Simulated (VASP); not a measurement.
VASP runs on Y3TlC (space group Pm-3m) share one base input (LDA (Ceperley-Alder, Perdew-Zunger), plane waves, VASP's LDA PAW potentials (set 64)) and change the settings named in each case.

**POSCAR**
```
Y3TlC
1.0
  4.9097300000   0.0000000000   0.0000000000
  0.0000000000   4.9097300000   0.0000000000
  0.0000000000   0.0000000000   4.9097300000
Y Tl C
3 1 1
Cart
  0.0000000000   2.4548650000   2.4548650000
  2.4548650000   0.0000000000   2.4548650000
  2.4548650000   2.4548650000   0.0000000000
  0.0000000000   0.0000000000   0.0000000000
  2.4548650000   2.4548650000   2.4548650000
```

INCAR:
```
SYSTEM = Y3TlC
PREC = Accurate
ENCUT = 400
EDIFF = 1E-6
NELM = 100
ALGO = Normal
LREAL = .FALSE.
LASPH = .TRUE.
ISMEAR = -1
SIGMA = 0.136
LMAXMIX = 4
LWAVE = .FALSE.
LCHARG = .FALSE.
ISIF = 2
```

**KPOINTS**
```
K-points
0
G
6 6 6
0 0 0
```

POTCAR, in this order: Y_sv Tl_d C (LDA.64 set). Program: vasp_std.

```
change                                                                                                                                                  E(σ→0) (eV/atom)  pressure (GPa)    −TS (eV)
------------------------------------------------------------------------------------------------------------------------------------------------------  ----------------  --------------  ----------
base run                                                                                                                                                         -7.3378           -4.77     -0.1059
GGA = PS, POTCAR Y_sv Tl_d C (PBE.64 set)                                                                                                                     (withheld)      (withheld)  (withheld)
GGA_COMPAT = .FALSE., LNONCOLLINEAR = .TRUE., LSORBIT = .TRUE., MAGMOM = 0.0 0.0 0.0 0.0 0.0 0.0 0.0 0.0 0.0 0.0 0.0 0.0 0.0 0.0 0.0, program vasp_ncl           -7.4406           -4.97     -0.1120
KPOINTS 3×3×3 Γ-centred mesh                                                                                                                                  (withheld)      (withheld)  (withheld)
```

### Question
Fill in the missing entries.

### Answer

- KPOINTS 3×3×3 Γ-centred mesh, E(σ→0) (eV/atom): -7.3334
- KPOINTS 3×3×3 Γ-centred mesh, pressure (GPa): -4.77
- KPOINTS 3×3×3 Γ-centred mesh, −TS (eV): -0.1280
- GGA = PS, POTCAR Y_sv Tl_d C (PBE.64 set), E(σ→0) (eV/atom): -7.0990
- GGA = PS, POTCAR Y_sv Tl_d C (PBE.64 set), pressure (GPa): -2.61
- GGA = PS, POTCAR Y_sv Tl_d C (PBE.64 set), −TS (eV): -0.1009

Energies of different potentials or functionals have different zeros. At this cut-off the stress carries a Pulay error, which pulls relaxed volumes low.

The structure comes from a computed database's Y3TlC entry (Pm-3m); how it stands against other phases isn't given here. The cell was not relaxed at this level, and it may have been scaled.
